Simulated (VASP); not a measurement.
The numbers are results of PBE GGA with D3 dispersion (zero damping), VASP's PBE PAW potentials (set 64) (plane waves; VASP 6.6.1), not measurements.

The input files of a VASP run:

File POSCAR:
```
Cu
1
    0.0000000000     1.8191539785     1.8191539785
    1.8191539785     0.0000000000     1.8191539785
    1.8191539785     1.8191539785     0.0000000000
Cu
1
Direct
  0.0000000000   0.0000000000   0.0000000000
```

**KPOINTS**
```
Automatic mesh
0
Gamma
17 17 17
0 0 0
```

### INCAR
```
! general
SYSTEM  = Cu
PREC    = Accurate
ENCUT   = 520
LREAL   = .False.
LASPH   = .True.

! electronic loop
EDIFF   = 1E-7
NELM    = 100
ALGO    = Normal
LMAXMIX = 4

! smearing
ISMEAR  = 1
SIGMA   = 0.1

! functional
GGA     = PE
IVDW    = 11

! ions
ISIF    = 2

! output
LWAVE   = .False.
LCHARG  = .False.
```

POTCAR, in this order: Cu (PBE.64 set). Program: vasp_std.

The run wrote:

### OSZICAR
```
       N       E                     dE             d eps       ncg     rms          rms(c)
DAV:   1     0.368172502401E+02    0.36817E+02   -0.56765E+03  3042   0.204E+03
DAV:   2    -0.419766652884E+01   -0.41015E+02   -0.38881E+02  2997   0.197E+02
DAV:   3    -0.462065382782E+01   -0.42299E+00   -0.42173E+00  3539   0.294E+01
DAV:   4    -0.462382098476E+01   -0.31672E-02   -0.31669E-02  3687   0.231E+00
DAV:   5    -0.462385663776E+01   -0.35653E-04   -0.35652E-04  3559   0.194E-01    0.764E+00
DAV:   6    -0.411586151003E+01    0.50800E+00   -0.17205E+01  3124   0.963E+01    0.401E+00
DAV:   7    -0.373823175976E+01    0.37763E+00   -0.27415E+00  3167   0.382E+01    0.587E-01
DAV:   8    -0.372737609641E+01    0.10856E-01   -0.49424E-03  3218   0.114E+00    0.282E-01
DAV:   9    -0.372596308673E+01    0.14130E-02   -0.99931E-03  3330   0.215E+00    0.275E-02
DAV:  10    -0.372596741888E+01   -0.43322E-05   -0.29264E-05  4465   0.983E-02    0.107E-02
DAV:  11    -0.372596564158E+01    0.17773E-05   -0.27486E-06  3371   0.362E-02    0.381E-04
DAV:  12    -0.372596573480E+01   -0.93224E-07   -0.18344E-08  1987   0.208E-03
   1 F= -.42164535E+01 E0= -.42165348E+01  d E =0.243735E-03
```

File OUTCAR:
```
------------------------ aborting loop because EDIFF is reached ----------------------------------------
 Edisp (eV)   -0.49049
  FORCE on cell =-STRESS in cart. coord.  units (eV):
  Direction    XX          YY          ZZ          XY          YZ          ZX
  --------------------------------------------------------------------------------------
  Total      -0.63798    -0.63798    -0.63798     0.00000     0.00000     0.00000
  in kB     -84.89428   -84.89428   -84.89428     0.00000     0.00000     0.00000
  external pressure =      -84.89 kB  Pullay stress =        0.00 kB
  volume of cell :       12.04
      direct lattice vectors                 reciprocal lattice vectors
     0.000000000  1.819153978  1.819153978    -0.274853039  0.274853039  0.274853039
     1.819153978  0.000000000  1.819153978     0.274853039 -0.274853039  0.274853039
     1.819153978  1.819153978  0.000000000     0.274853039  0.274853039 -0.274853039
 POSITION                                       TOTAL-FORCE (eV/Angst)
 -----------------------------------------------------------------------------------
      0.00000      0.00000      0.00000         0.000000     -0.000000     -0.000000
 -----------------------------------------------------------------------------------
    total drift:                               -0.000000     -0.000000     -0.000000
  FREE ENERGIE OF THE ION-ELECTRON SYSTEM (eV)
  ---------------------------------------------------
  free  energy   TOTEN  =        -4.2164535253 eV

  energy  without entropy=       -4.2166972606  energy(sigma->0) =       -4.21653477
```
(Selected blocks of OUTCAR.)

### OUTCAR
```
 val. band max:        7.3260064831   @ k =  -0.4706   0.1176   0.0588

 cond. band min:       7.4417956209   @ k =  -0.3529   0.1765   0.0000


 Fermi energy:         7.4297479271

 k-point     1 :       0.0000    0.0000    0.0000
  band No.  band energies     occupation
      1      -1.8573      2.00000
      2       4.3688      2.00000
      3       4.3688      2.00000
      4       4.3688      2.00000
      5       5.1658      2.00000
      6       5.1658      2.00000
      7      29.7881      0.00000
      8      32.2823      0.00000
      9      32.2824      0.00000

 k-point     2 :       0.0588    0.0000    0.0000
  band No.  band energies     occupation
      1      -1.7329      2.00000
      2       4.3429      2.00000
      3       4.3920      2.00000
      4       4.3920      2.00000
      5       5.1566      2.00000
      6       5.1566      2.00000
      7      29.0089      0.00000
      8      30.8971      0.00000
      9      31.8814      0.00000

 k-point     3 :       0.1176    0.0000    0.0000
  band No.  band energies     occupation
      1      -1.3643      2.00000
      2       4.2737      2.00000
      3       4.4510      2.00000
      4       4.4510      2.00000
      5       5.1393      2.00000
      6       5.1393      2.00000
      7      26.3208      0.00000
      8      30.4005      0.00000
      9      31.1723      0.00000

 k-point     4 :       0.1765    0.0000    0.0000
  band No.  band energies     occupation
      1      -0.7677      2.00000
      2       4.1863      2.00000
      3       4.5110      2.00000
      4       4.5110      2.00000
      5       5.1459      2.00000
      6       5.1459      2.00000
      7      23.2913      0.00000
      8      30.1327      0.00000
      9      30.5144      0.00000

 k-point     5 :       0.2353    0.0000    0.0000
  band No.  band energies     occupation
      1       0.0197      2.00000
      2       4.1279      2.00000
      3       4.5258      2.00000
...
```

The compound is Cu in the fcc structure. This cell is one point of a volume scan, at 1.06 of the reference volume.
